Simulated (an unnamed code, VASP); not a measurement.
# Cross-check of VN (VN strained to the junction's net) between VASP and the unnamed code

One calculation is typed for both programs; each brings its own data sets. How far apart do they land? The cell is generated by rule, not measured, and may not be a known phase. The structure shown is the end of the unnamed-code relaxation below.

Main program and level: unnamed code; plane waves, with VASP 6.6.1 beside it; PBE.

The structure was built from a prototype and need not be the compound's stable phase.

### Step 1. The starting structure

The structure is tetragonal, space group I4/mmm (No. 139). Conventional cell: a = 3.019 Å, b = 3.019 Å, c = 4.048 Å, α = 90.00°, β = 90.00°, γ = 90.00°. Nearest to N lie 6 V at 2.02 to 2.13 Å. Nearest to V lie 6 N at 2.02 to 2.13 Å. Farther neighbours and most contacts between anions are not listed.

### Step 2. The unnamed code: relaxation, PBE

The unnamed code runs on its default PAW (the set named soft_2) files.

This run makes the geometry at which the two programs are then compared.

Contents of input.yaml:

```yaml
crystal:
  lattice:
    - [3.019, 0.0, 0.0]
    - [0.0, 3.019, 0.0]
    - [0.0, 0.0, 4.0153424786]
  atoms:
    - { symbol: "N", position: [0.0, 0.0, 0.0] }
    - { symbol: V, position: [0.5, 0.5, 0.0] }
    - { symbol: "N", position: [0.5, 0.5, 0.5] }
    - { symbol: V, position: [0.0, 0.0, 0.5] }
kpoints:
  mp_grid: { grid: [12, 12, 8] }
scf:
  occupations: { method: fermi_dirac, width: 0.1 }
  max_iter: 150
hamiltonian:
  xc: pbe
relax:
  f_tol: 0.01
  max_steps: 40
  cell: { fix: [a, b, angles] }
```

Command:

```bash
$ dft run input.yaml --threads 4 --pin off --max-ram 10240MiB --backend cpu --events-out ev --progress --plain --runs-dir out
```

Numbers of over 12 decimals in the logs are rounded to 6 here.

Output:

```text
Engine: dft, aarch64-unknown-linux-gnu
Pseudopotentials: kind: paw
Pseudopotential: N, paw, valence charge 5, recommended cutoff 420 eV (normal), N.paw
Pseudopotential: V, paw, valence charge 13, recommended cutoff 420 eV (normal), V.paw
Functional definition: PBE
  parameter kappa = 0.804
  parameter beta = 0.066725
  exchange = pbe_x(kappa = kappa, mu = beta*pi^2/3)
  correlation = pbe_c(beta = beta)
Crystal: 4 atoms, lattice volume = 36.597 Å³
Basis set: ecut = 420 eV, 709 PW (Γ), exchange–correlation on 48×48×54 points (8 copies of the dense FFT grid, shifted against one another)
Bands: 22, of which v1, the nominal top of the filled ones, is band 18 counted from 1 (17 counted from 0)
Symmetry: 32 space group operations
Space group: I4/mmm (ITA 139), of the structure as read, at distance tolerance 3.3e-5 Å
k-points: 140 of 1152
Non-local potential: N, projectors of the file, l = 0: 2, l = 1: 2, l = 2: 1
Non-local potential: V, projectors of the file, l = 0: 3, l = 1: 2, l = 2: 3, l = 3: 1
PAW form: soft (Blöchl's): semilocal exchange-correlation on the pseudo side does not see the compensation charge
PAW one-centre angular grid: N, 110 points (default); XC on 64 Gauss nodes
PAW one-centre angular grid: V, 590 points (default); XC on 64 Gauss nodes
Initial density: superposition of atomic densities (neutral atoms: chi_scale 0, normalization atom), corrected by the library's trained network
Initial wavefunctions: pseudopotential atomic-orbital guess
Functional: x = pbe(κ = 0.804, μ = 0.219515), c = pbe(β = 0.066725)
SCF iter   1: F=—  HF=-6596.580941 eV  |F-HF|=—  |Δ(HF+E_count)|=         —  Δρ=3.28e-3  dr2=7.85e-4  ethr=1.77e-3  ⟨swp⟩=4.0  Hψ=23091  notcnv=0
automatic band count: the SCF goes on with 26 bands, as 22 were too few: the levels above may hold too much charge
preconditioner: auto → Kerker (q_TF=auto, 2.721 Å⁻¹)  [metal: Δε(μ)=0.004 eV  Ē_g=8.547 eV  σ=0.100 eV  W_gap=0.01  n_scr=14 (ndim 8)  ℏωp=27.5 eV  f_vac=0.000  D(μ)=3.65/eV (n_scr^D=40)]
SCF iter   2: F=—  HF=-6596.581622 eV  |F-HF|=—  |Δ(HF+E_count)|=   6.81e-4  Δρ=1.79e-3  dr2=2.17e-4  ethr=2.18e-6  ⟨swp⟩=2.2  Hψ=6200  notcnv=0
SCF iter   3: F=—  HF=-6596.581948 eV  |F-HF|=—  |Δ(HF+E_count)|=   3.26e-4  Δρ=2.00e-4  dr2=4.39e-6  ethr=6.04e-7  ⟨swp⟩=2.4  Hψ=5081  notcnv=0
SCF iter   4: F=—  HF=-6596.581946 eV  |F-HF|=—  |Δ(HF+E_count)|=   1.43e-6  Δρ=5.27e-5  dr2=5.07e-7  ethr=1.22e-8  ⟨swp⟩=2.8  Hψ=6038  notcnv=0
iter 5 did not close the SCF: its close was put off for the readings that it lacked (scf_convergence_deferred on its scf_iter line)
SCF iter   5: F=-6596.581947 eV  HF=-6596.581947 eV  |F-HF|=3.18e-9  |Δ(HF+E_count)|=   2.49e-7  Δρ=8.21e-6  dr2=1.32e-8  ethr=1.41e-9  ⟨swp⟩=2.2  Hψ=4731  notcnv=0
SCF iter   6: F=-6596.581947 eV  HF=-6596.581947 eV  |F-HF|=1.36e-10  |Δ(HF+E_count)|=   5.61e-9  Δρ=2.11e-6  dr2=9.45e-10  ethr=3.66e-11  ⟨swp⟩=1.7  Hψ=9687  notcnv=0
SCF 1 converged in 6 iterations: F = -6596.581947 eV  dr2 = 9.45e-10
  greatest PAW one-centre occupation: 1.000 electrons in one spin orbital (limit 2), on the V atom at site 3 (counted from 0), in its partial waves of l = 0
relax step   1: F+E_penalty+E_count = -6596.58194665 eV  Δ(F+E_penalty+E_count) = +0.000e0 eV  max|allowed force component| = 1.456e-29 eV/Å  Δτ_max = 0.0000 Å  P = -10.860 GPa  Ω = 36.597 Å³  fix = [a, b, alpha, beta, gamma]  reactions: a -19.175, b -19.175 GPa  (6 SCF iters, dr2 threshold 1.00e-7 eV, accepted)
[...]
relax step   4: F+E_penalty+E_count = -6596.58605121 eV  Δ(F+E_penalty+E_count) = +1.950e-5 eV  max|allowed force component| = 4.043e-30 eV/Å  Δτ_max = 0.0000 Å  P = -13.517 GPa  Ω = 36.889 Å³  energy of the carried Pulay correction = -1.074e-3 eV  fix = [a, b, alpha, beta, gamma]  reactions: a -20.277, b -20.277 GPa  (6 SCF iters, dr2 threshold 3.27e-8 eV, accepted)
[...]
relax step   5: F+E_penalty+E_count = -6596.58718642 eV  Δ(F+E_penalty+E_count) = -1.135e-3 eV  max|allowed force component| = 2.100e-29 eV/Å  Δτ_max = 0.0000 Å  P = -13.473 GPa  Ω = 36.889 Å³  fix = [a, b, alpha, beta, gamma]  reactions: a -20.251, b -20.251 GPa  stress off target by 8.36e-2 GPa on what of the cell is left free  SCF on the basis re-selected at this cell (its energy is not comparable with the rows above)  (6 SCF iters)
[...]
relax step   6: F+E_penalty+E_count = -6596.58717145 eV  Δ(F+E_penalty+E_count) = +1.498e-5 eV  max|allowed force component| = 6.151e-30 eV/Å  Δτ_max = 0.0000 Å  P = -13.511 GPa  Ω = 36.893 Å³  energy of the carried Pulay correction = -1.613e-5 eV  fix = [a, b, alpha, beta, gamma]  reactions: a -20.267, b -20.267 GPa  (6 SCF iters, dr2 threshold 1.75e-8 eV, accepted)
[...]
relax step   7: F+E_penalty+E_count = -6596.58719009 eV  Δ(F+E_penalty+E_count) = -1.864e-5 eV  max|allowed force component| = 1.213e-29 eV/Å  Δτ_max = 0.0000 Å  P = -13.511 GPa  Ω = 36.893 Å³  fix = [a, b, alpha, beta, gamma]  reactions: a -20.267, b -20.267 GPa  stress off target by 1.49e-3 GPa on what of the cell is left free  SCF on the basis re-selected at this cell (its energy is not comparable with the rows above)  (7 SCF iters)
basis re-selected at this cell: Δ(F+E_penalty+E_count) = -1.864e-5 eV, ΔP = +0.000 GPa vs the last step (what re-selecting the basis moved, of the pressure what is left beyond the Pulay correction that the steps carried, after the strain that the cell walked since its last selection, with what the two solves' SCF thresholds leave and, on support functions, any second-order correction that the steps lacked; it is no m [...]
SCF converged after 7 iterations
Free energy (F): -6596.587190 eV
Harris-Foulkes:  -6596.587190 eV  (|F-HF|=0.00e0)
Internal energy: -6596.466872 eV  (E = F + TS)
E sigma→0 (E₀):  -6596.527031 eV
Entropy (-TS):   -0.120318 eV (-30.079 meV/atom)
Fermi energy:    17.334140 eV
--- Per-component energies (eV) ---
  E_band       = -241.411429
  E_kinetic    = 933.228514
  E_local      = -2002.054815  (includes V_loc(G=0)·N_el)
  E_nonlocal   = -3.238283
  E_hartree    = 872.825861
  E_xc         = -381.667420
  E_vxc        = -484.507353  (∫ρ·V_xc dr)
  E_paw        = -2477.999936  (= ΣΔE_a)
  E_vpaw       = -430.491892  (= ΣTr[D̂ρ^β])
  E_aug_tail   = 0.000681  (compensation charges beyond the density's cutoff)
  E_ewald      = -3537.561473
  E_smearing   = -0.120318  (= −TS)
  E_closure    = -0.000000  (closes the sum)
  Σ components = -6596.587190   (vs F -6596.587190, Δ=0.00e0)
--- Forces (eV/Å), atoms counted from 1 ---
  atom   1  N     -0.00000000     0.00000000     0.00000000
  atom   2  V      0.00000000    -0.00000000     0.00000000
  atom   3  N      0.00000000    -0.00000000     0.00000000
  atom   4  V      0.00000000     0.00000000    -0.00000000
  max |Σ_I F_I| component: 2.09e-29 eV/Å
--- Stress (GPa, compression-positive) ---
      -20.266685      -0.000000       0.000000
       -0.000000     -20.266685       0.000000
        0.000000       0.000000       0.001492
  P = ⅓ Tr σ = -13.5106 GPa (-135.106 kbar)
--- Relaxed structure (5 steps of the walk, 5 accepted, 2 SCFs on fresh bases) ---
  F+E_penalty+E_count = -6596.58719009 eV   max|allowed force component| = 1.213e-29 eV/Å   (the final SCF, on the basis selected at the relaxed cell)
  cell:  # Å, volume = 36.8931 Å³
    - [3.019, 0, 0.0]
    - [0, 3.019, 0.0]
    - [0.0, 0.0, 4.047801]
  atoms:
    - { symbol: N, position: [0, 0, 0] }
    - { symbol: V, position: [0.5, 0.5, 0] }
    - { symbol: N, position: [0.5, 0.5, 0.5] }
    - { symbol: V, position: [0, 0, 0.5] }
```

Wall time 10 s (4 threads of Arm Neoverse V2, shared host); peak memory 0.44 GiB.

### Step 3. VASP: single point, PBE

The same cell, functional, mesh and smearing now go to VASP, with its own data sets.

Lines of VASP's logs that name or quote its potential files are left out.

Contents of INCAR:

```
SYSTEM = VN
PREC = Accurate
ENCUT = 600
EDIFF = 1E-06
NELM = 120
ISMEAR = -1
SIGMA = 0.1
LREAL = .FALSE.
ALGO = Normal
GGA = PE
NBANDS = 24
LASPH = .TRUE.
LORBIT = 11
LWAVE = .FALSE.
LCHARG = .FALSE.
ISIF = 2
GGA_COMPAT = .FALSE.
```

Contents of POSCAR:

```
VN
1.0
    3.0190000000      0.0000000000      0.0000000000
    0.0000000000      3.0190000000      0.0000000000
    0.0000000000      0.0000000000      4.0478013721
N V
2 2
Direct
    0.0000000000      0.0000000000      0.0000000000
    0.5000000000      0.5000000000      0.5000000000
    0.5000000000      0.5000000000      0.0000000000
    0.0000000000      0.0000000000      0.5000000000
```

Contents of KPOINTS:

```
Automatic mesh
0
Gamma
12 12 8
0 0 0
```

Potentials, in the order of the species: N and V_sv (PBE family, release 64).

Command:

```bash
$ mpirun -np 1 vasp_std
```

Output:

```text
[banner, memory and clock lines left out]
running    1 mpi-ranks, on    1 nodes
 distrk:  each k-point on    1 cores,    1 groups
 distr:  one band on    1 cores,    1 groups

 POSCAR found type information on POSCAR N V
 POSCAR found :  2 types and       4 ions
 LDA part: xc-table for (Slater+PW92), standard interpolation
 POSCAR, INCAR and KPOINTS ok, starting setup
 FFT: planning ... GRIDC
 FFT: planning ... GRID_SOFT
 FFT: planning ... GRID
 WAVECAR not read
 entering main loop
       N       E                     dE             d eps       ncg     rms          rms(c)
DAV:   1     0.474936766596E+03    0.47494E+03   -0.23553E+04  6728   0.192E+03
DAV:   2    -0.119370021726E+02   -0.48687E+03   -0.47560E+03  7008   0.564E+02
DAV:   3    -0.484466048915E+02   -0.36510E+02   -0.35918E+02  8888   0.149E+02
DAV:   4    -0.492458652952E+02   -0.79926E+00   -0.79085E+00  7848   0.207E+01
DAV:   5    -0.492546663213E+02   -0.88010E-02   -0.87989E-02  7936   0.238E+00    0.381E+01
DAV:   6    -0.410235206872E+02    0.82311E+01   -0.96254E+01  7912   0.793E+01    0.148E+01
DAV:   7    -0.388798203092E+02    0.21437E+01   -0.31083E+01  8056   0.446E+01    0.129E+01
DAV:   8    -0.385087682552E+02    0.37105E+00   -0.31227E+00  7520   0.162E+01    0.116E+00
DAV:   9    -0.385039539256E+02    0.48143E-02   -0.73173E-02  7752   0.254E+00    0.881E-01
DAV:  10    -0.384968032715E+02    0.71507E-02   -0.36539E-02  8240   0.182E+00    0.315E-01
DAV:  11    -0.384965807111E+02    0.22256E-03   -0.31507E-03  7616   0.480E-01    0.974E-02
DAV:  12    -0.384965580707E+02    0.22640E-04   -0.18262E-04  7784   0.129E-01    0.586E-02
DAV:  13    -0.384965452317E+02    0.12839E-04   -0.95155E-05  7552   0.725E-02    0.202E-02
DAV:  14    -0.384965435808E+02    0.16508E-05   -0.82186E-06  6528   0.246E-02    0.438E-03
DAV:  15    -0.384965434723E+02    0.10849E-06   -0.25720E-07  3704   0.535E-03
   1 F= -.38496543E+02 E0= -.38436205E+02  d E =-.120677E+00
```

Hardware: 1 MPI rank of Intel Xeon 6975P-C (Granite Rapids), shared host.

Parts of OUTCAR (step 3):

```text
ion  position               nearest neighbor table
   1  0.000  0.000  0.000-   4 2.02   4 2.02   3 2.13   3 2.13   3 2.13   3 2.13
   2  0.500  0.500  0.500-   3 2.02   3 2.02   4 2.13   4 2.13   4 2.13   4 2.13
   3  0.500  0.500  0.000-   2 2.02   2 2.02   1 2.13   1 2.13   1 2.13   1 2.13
   4  0.000  0.000  0.500-   1 2.02   1 2.02   2 2.13   2 2.13   2 2.13   2 2.13

  LATTYP: Found a simple tetragonal cell.
 ALAT       =     3.0190000000
 C/A-ratio  =     1.3407755456

 Subroutine GETGRP returns: Found 16 space group operations
 (whereof 16 operations were pure point group operations)

The static configuration has the point symmetry D_4h.

 Found    140 irreducible k-points:

   k-points           NKPTS =    140   k-points in BZ     NKDIM =    140   number of bands    NBANDS=     24

   dimension x,y,z NGX =    24 NGY =   24 NGZ =   32
   dimension x,y,z NGXF=    48 NGYF=   48 NGZF=   64

   ENCUT  =  600.0 eV  44.10 Ry    6.64 a.u.   6.03  6.03  8.08*2*pi/ulx,y,z

   NELECT =      36.0000    total number of electrons

 k-points in reciprocal lattice and weights: Automatic mesh
   0.00000000  0.00000000  0.00000000       0.001
   0.08333333  0.00000000  0.00000000       0.003
   0.16666667  0.00000000  0.00000000       0.003
   0.25000000  0.00000000  0.00000000       0.003
   0.33333333  0.00000000  0.00000000       0.003
   0.41666667  0.00000000  0.00000000       0.003
   0.50000000  0.00000000  0.00000000       0.002
   0.08333333  0.08333333  0.00000000       0.003
   0.16666667  0.08333333  0.00000000       0.007
[...]
0.50000000  0.41666667  0.50000000       0.003
   0.50000000  0.50000000  0.50000000       0.001

 average (electrostatic) potential at core
       1 -58.7382       2 -58.7382       3 -70.5258       4 -70.5258

 E-fermi :  11.1581

 k-point     1 :       0.0000    0.0000    0.0000
  band No.  band energies     occupation
    ...
     18       9.6482      2.00000
     19       9.6482      2.00000
     20      10.0470      1.99997
     21      10.6079      1.99188
     22      10.8043      1.94351
     23      11.7119      0.00784
     24      12.2924      0.00002

 k-point     2 :       0.0833    0.0000    0.0000
  band No.  band energies     occupation
    ...
     18       9.6940      2.00000
     19       9.9905      1.99998
     20      10.2726      1.99971
     21      11.1548      1.01689
     22      11.2373      0.62356
     23      11.9996      0.00044
     24      12.2503      0.00004

 k-point     3 :       0.1667    0.0000    0.0000
  band No.  band energies     occupation
    ...
     16       8.1265      2.00000
     17       9.1514      2.00000
     18       9.8284      2.00000
     19      10.4568      1.99820
     20      10.5974      1.99268
     21      11.7641      0.00466
     22      12.1259      0.00013
     23      12.2997      0.00002
     24      12.3287      0.00002

  Total       -4.5818234     -4.5818234      0.1559818      0.0000000      0.0000000      0.0000000
  in kB     -198.9772898   -198.9772898      6.7739038      0.0000000      0.0000000      0.0000000
  external PRESSURE =    -130.3935586 kB  Pullay stress =       0.0000000 kB

  energy-cutoff  :      600.00
  volume of cell :       36.89
      direct lattice vectors                 reciprocal lattice vectors
     3.019000000  0.000000000  0.000000000     0.331235508  0.000000000  0.000000000
     0.000000000  3.019000000  0.000000000     0.000000000  0.331235508  0.000000000
     0.000000000  0.000000000  4.047801372     0.000000000  0.000000000  0.247047695

 POSITION                                       TOTAL-FORCE (eV/Angst)
 -----------------------------------------------------------------------------------
      0.00000      0.00000      0.00000        -0.000000     -0.000000      0.000000
      1.50950      1.50950      2.02390        -0.000000     -0.000000      0.000000
      1.50950      1.50950      0.00000         0.000000      0.000000     -0.000000
      0.00000      0.00000      2.02390        -0.000000     -0.000000      0.000000
 -----------------------------------------------------------------------------------
    total drift:                                0.000000     -0.000000     -0.000000

  FREE ENERGIE OF THE ION-ELECTRON SYSTEM (eV)
  ---------------------------------------------------
  free  energy   TOTEN  =       -38.4965434723 eV

  energy  without entropy=      -38.3758668132  energy(sigma->0) =      -38.43620514

 total charge
# of ion       s       p       d       tot
------------------------------------------
    1        1.241   2.473   0.000   3.714
    2        1.241   2.473   0.000   3.714
    3        2.226   6.252   3.089  11.567
    4        2.226   6.252   3.089  11.567
--------------------------------------------------
tot          6.935  17.449   6.179  30.562

[... 3 further parts left out ...]
```

This run has no spin polarisation, so a moment on V, if there is one, isn't seen.

### Step 4. Side by side

Known differences besides the potentials themselves: the cutoff is 420 eV in the unnamed code and 600 eV in VASP; the unnamed code's pressure holds a Pulay correction, VASP's none. Total energies have different zeros and are not compared.

Compared:

```csv
quantity,unnamed code,VASP,difference
pressure (GPa),-13.51,-13.04,-0.47
```

### Step 5. Results

| Item | Value |
| --- | --- |
| difference in pressure (single point, PBE) | -0.47 GPa |

**Reading.** The difference in pressure is -0.47 GPa (single point, PBE), within the 1 GPa picked in this series as the mark of a large difference. Such differences can come from data sets, numerical settings and the points named under the comparisons, not from the functional's error against experiment.

[Lines on the potential files, build, host, timing and source positions are cut from VASP's logs without a mark.]

[Logs are printed without paths, hosts, clocks, repeated set-up lines and the standing remarks that a program may print on its own settings, such as how far it seeks lower states.]

[Hosts, paths, dates, database ids (printed as entryN), source tags and the programs' standing remarks are cut or masked in the printed files.]

[VASP runs that did not converge can be left out without a line of their own.]
